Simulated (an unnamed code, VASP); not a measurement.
# Cross-check of TlCl between VASP and the unnamed code, part 2 of 3

Aim: how closely do two programs agree when they are given the same cell, functional and k mesh? The cell is generated by rule, not measured, and may not be a known phase. The cell is taken from a series of runs on this material, whose earlier steps may have relaxed, scaled, displaced or heated it; both programs get it as it stands.

VASP 6.6.1 and the unnamed code.

So far: Set-up; VASP: zone-centre phonons, PBEsol.

### Step 2. VASP: zone-centre phonons, PBEsol (continued)

Level of this step: PBEsol; plane waves and PAW (Tl_d, Cl); invented cell (VASP).

Parts of OUTCAR (step 2):

```text
ion  position               nearest neighbor table
   1  0.000  0.000  0.000-   3 3.17   4 3.17   3 3.17   4 3.17   4 3.17   3 3.17   2 3.86   2 3.86

  LATTYP: Found a hexagonal cell.
 ALAT       =     4.3475330596
 C/A-ratio  =     1.7767468836

 Subroutine GETGRP returns: Found 24 space group operations
 (whereof 12 operations were pure point group operations)

The static configuration has the point symmetry D_3d.
 The point group associated with its full space group is D_6h.

 Found     48 irreducible k-points:

   k-points           NKPTS =     48   k-points in BZ     NKDIM =     48   number of bands    NBANDS=     26

   dimension x,y,z NGX =    32 NGY =   32 NGZ =   56
   dimension x,y,z NGXF=    64 NGYF=   64 NGZF=  112

   ENCUT  =  500.0 eV  36.75 Ry    6.06 a.u.   7.93  7.93 14.08*2*pi/ulx,y,z

   NELECT =      40.0000    total number of electrons

 k-points in reciprocal lattice and weights: Automatic mesh
   0.00000000  0.00000000  0.00000000       0.002
   0.11111111  0.00000000  0.00000000       0.012
   0.22222222  0.00000000  0.00000000       0.012
   0.33333333  0.00000000  0.00000000       0.012
   0.44444444  0.00000000  0.00000000       0.012
   0.11111111  0.11111111  0.00000000       0.012
   0.22222222  0.11111111  0.00000000       0.025
   0.33333333  0.11111111  0.00000000       0.025
   0.44444444  0.11111111  0.00000000       0.012
[...]
0.33333333  0.22222222  0.50000000       0.025
   0.33333333  0.33333333  0.50000000       0.004

 average (electrostatic) potential at core
       1 -85.8160       2 -85.8160       3 -92.5616       4 -92.5616

 POSITION                                       TOTAL-FORCE (eV/Angst)
 -----------------------------------------------------------------------------------
      0.00000      0.00000      0.00000         0.000000      0.000000      0.000000
      0.00000      0.00000      3.86223         0.000000      0.000000      0.000000
     -0.00000      2.51005      1.93112         0.000000     -0.000000      0.000000
      2.17377      1.25502      5.79335        -0.000000      0.000000     -0.000000
 -----------------------------------------------------------------------------------
    total drift:                                0.000000     -0.000000      0.000000

 MACROSCOPIC STATIC DIELECTRIC TENSOR (including local field effects in DFT)
 ------------------------------------------------------
           4.377147    -0.000000     0.000000
           0.000000     4.377147    -0.000000
           0.000000     0.000000     5.077376
 ------------------------------------------------------

 PIEZOELECTRIC TENSOR (including local field effects)  for field in x, y, z        (C/m^2)
          XX          YY          ZZ          XY          YZ          ZX
  --------------------------------------------------------------------------------
  x     0.00000     0.00000     0.00000     0.00000     0.00000     0.00000
  y     0.00000     0.00000     0.00000     0.00000     0.00000     0.00000
  z     0.00000     0.00000     0.00000     0.00000     0.00000     0.00000

 BORN EFFECTIVE CHARGES (including local field effects) (in |e|, cummulative output)
 ---------------------------------------------------------------------------------
 ion    1
    1     1.76044     0.00000     0.00000
    2     0.00000     1.76044    -0.00000
    3     0.00000     0.00000     2.11530
 ion    2
    1     1.76044     0.00000     0.00000
    2     0.00000     1.76044     0.00000
    3     0.00000     0.00000     2.11530
 ion    3
    1    -1.76044     0.00000     0.00000
    2     0.00000    -1.76044     0.00000
    3     0.00000     0.00000    -2.11530
 ion    4
    1    -1.76044     0.00000     0.00000
    2     0.00000    -1.76044     0.00000
    3    -0.00000     0.00000    -2.11530

 Eigenvectors and eigenvalues of the dynamical matrix
 ----------------------------------------------------

   1 f  =    4.826504 THz    30.325819 2PiTHz  160.994846 cm-1    19.960808 meV
             X         Y         Z           dx          dy          dz
      0.000000  0.000000  0.000000     0.000000   -0.000000   -0.000000
      0.000000  0.000000  3.862233     0.000000   -0.000000   -0.000000
     -0.000000  2.510049  1.931116     0.000000   -0.000000   -0.707107
      2.173767  1.255025  5.793349    -0.000000    0.000000    0.707107

   2 f  =    3.264922 THz    20.514110 2PiTHz  108.906075 cm-1    13.502626 meV
             X         Y         Z           dx          dy          dz
      0.000000  0.000000  0.000000    -0.000000    0.000000    0.000000
      0.000000  0.000000  3.862233     0.000000    0.000000    0.000000
     -0.000000  2.510049  1.931116     0.707107    0.000001   -0.000000
      2.173767  1.255025  5.793349    -0.707107   -0.000001    0.000000

   3 f  =    3.264922 THz    20.514110 2PiTHz  108.906075 cm-1    13.502626 meV
             X         Y         Z           dx          dy          dz
      0.000000  0.000000  0.000000    -0.000000    0.000000   -0.000000
      0.000000  0.000000  3.862233     0.000000    0.000000   -0.000000
     -0.000000  2.510049  1.931116    -0.000001    0.707107   -0.000000
      2.173767  1.255025  5.793349     0.000001   -0.707107   -0.000000

   4 f  =    2.410878 THz    15.147994 2PiTHz   80.418236 cm-1     9.970586 meV
             X         Y         Z           dx          dy          dz
      0.000000  0.000000  0.000000     0.269923   -0.000018    0.000000
      0.000000  0.000000  3.862233     0.269923   -0.000018   -0.000000
     -0.000000  2.510049  1.931116    -0.653561    0.000044   -0.000000
      2.173767  1.255025  5.793349    -0.653561    0.000044   -0.000000

   5 f  =    2.410878 THz    15.147994 2PiTHz   80.418236 cm-1     9.970586 meV
             X         Y         Z           dx          dy          dz
      0.000000  0.000000  0.000000     0.000018    0.269923   -0.000000
      0.000000  0.000000  3.862233     0.000018    0.269923    0.000000
     -0.000000  2.510049  1.931116    -0.000044   -0.653561    0.000000
      2.173767  1.255025  5.793349    -0.000044   -0.653561    0.000000

   6 f  =    2.189265 THz    13.755559 2PiTHz   73.026025 cm-1     9.054069 meV
             X         Y         Z           dx          dy          dz
      0.000000  0.000000  0.000000     0.000000    0.000000    0.707107
      0.000000  0.000000  3.862233    -0.000000    0.000000   -0.707107
     -0.000000  2.510049  1.931116     0.000000   -0.000000   -0.000000
      2.173767  1.255025  5.793349     0.000000   -0.000000    0.000000

   7 f  =    2.125435 THz    13.354502 2PiTHz   70.896881 cm-1     8.790089 meV
             X         Y         Z           dx          dy          dz
      0.000000  0.000000  0.000000     0.000000   -0.000000   -0.266246
      0.000000  0.000000  3.862233     0.000000   -0.000000   -0.266246
     -0.000000  2.510049  1.931116    -0.000000    0.000000    0.655067
      2.173767  1.255025  5.793349    -0.000000    0.000000    0.655067

   8 f  =    0.784216 THz     4.927373 2PiTHz   26.158623 cm-1     3.243254 meV
             X         Y         Z           dx          dy          dz
      0.000000  0.000000  0.000000     0.707107   -0.000041   -0.000000
      0.000000  0.000000  3.862233    -0.707107    0.000041    0.000000
     -0.000000  2.510049  1.931116    -0.000000   -0.000000    0.000000
      2.173767  1.255025  5.793349    -0.000000   -0.000000   -0.000000

   9 f  =    0.784216 THz     4.927373 2PiTHz   26.158623 cm-1     3.243254 meV
             X         Y         Z           dx          dy          dz
      0.000000  0.000000  0.000000    -0.000041   -0.707107   -0.000000
      0.000000  0.000000  3.862233     0.000041    0.707107    0.000000
     -0.000000  2.510049  1.931116     0.000000    0.000000    0.000000
      2.173767  1.255025  5.793349     0.000000    0.000000   -0.000000

  10 f/i=    0.007176 THz     0.045086 2PiTHz    0.239357 cm-1     0.029676 meV
             X         Y         Z           dx          dy          dz
      0.000000  0.000000  0.000000    -0.040099    0.652329    0.000000
      0.000000  0.000000  3.862233    -0.040099    0.652329    0.000000
     -0.000000  2.510049  1.931116    -0.016561    0.269415    0.000000
      2.173767  1.255025  5.793349    -0.016561    0.269415    0.000000

  11 f/i=    0.007176 THz     0.045086 2PiTHz    0.239357 cm-1     0.029676 meV
             X         Y         Z           dx          dy          dz
      0.000000  0.000000  0.000000     0.652329    0.040099   -0.000000
      0.000000  0.000000  3.862233     0.652329    0.040099   -0.000000
     -0.000000  2.510049  1.931116     0.269415    0.016561   -0.000000
      2.173767  1.255025  5.793349     0.269415    0.016561   -0.000000

  12 f/i=    0.018272 THz     0.114806 2PiTHz    0.609486 cm-1     0.075567 meV
             X         Y         Z           dx          dy          dz
      0.000000  0.000000  0.000000     0.000000   -0.000000    0.655067
      0.000000  0.000000  3.862233     0.000000   -0.000000    0.655067
     -0.000000  2.510049  1.931116     0.000000   -0.000000    0.266246
      2.173767  1.255025  5.793349     0.000000   -0.000000    0.266246

 MACROSCOPIC STATIC DIELECTRIC TENSOR IONIC CONTRIBUTION
 ------------------------------------------------------
          12.418870     0.000000    -0.000000
           0.000000    12.418870     0.000000
          -0.000000     0.000000    23.326740
 ------------------------------------------------------

 ELASTIC MODULI CONTR FROM IONIC RELAXATION (kBar)
 Direction    XX          YY          ZZ          XY          YZ          ZX
 --------------------------------------------------------------------------------
 XX         -53.6470     53.6470      0.0000     -0.0000     -0.0000      0.0000
 YY          53.6470    -53.6470     -0.0000      0.0000      0.0000      0.0000
 ZZ           0.0000     -0.0000     -0.0000      0.0000      0.0000      0.0000
 XY          -0.0000      0.0000      0.0000    -53.6470     -0.0000      0.0000
 YZ          -0.0000      0.0000      0.0000     -0.0000     -0.0000      0.0000
 ZX           0.0000      0.0000      0.0000      0.0000      0.0000      0.0000
 --------------------------------------------------------------------------------

 PIEZOELECTRIC TENSOR IONIC CONTR  for field in x, y, z        (C/m^2)
          XX          YY          ZZ          XY          YZ          ZX
  --------------------------------------------------------------------------------
  x    -0.00000     0.00000     0.00000     0.00000    -0.00000     0.00000
  y     0.00000    -0.00000    -0.00000    -0.00000     0.00000     0.00000
  z     0.00000    -0.00000    -0.00000    -0.00000     0.00000     0.00000
```

The dielectric response converges more slowly with the mesh than energies do, so tensor and charges may still move on a finer one.

(Part 2 of 3 ends here.)

[Lines on the potential files, build, host, timing and source positions are cut from VASP's logs without a mark.]

[Logs are printed without paths, hosts, clocks, repeated set-up lines and the standing remarks that a program may print on its own settings, such as how far it seeks lower states.]

[Hosts, paths, dates, database ids (printed as entryN), source tags and the programs' standing remarks are cut or masked in the printed files.]

[VASP runs that did not converge can be left out without a line of their own.]
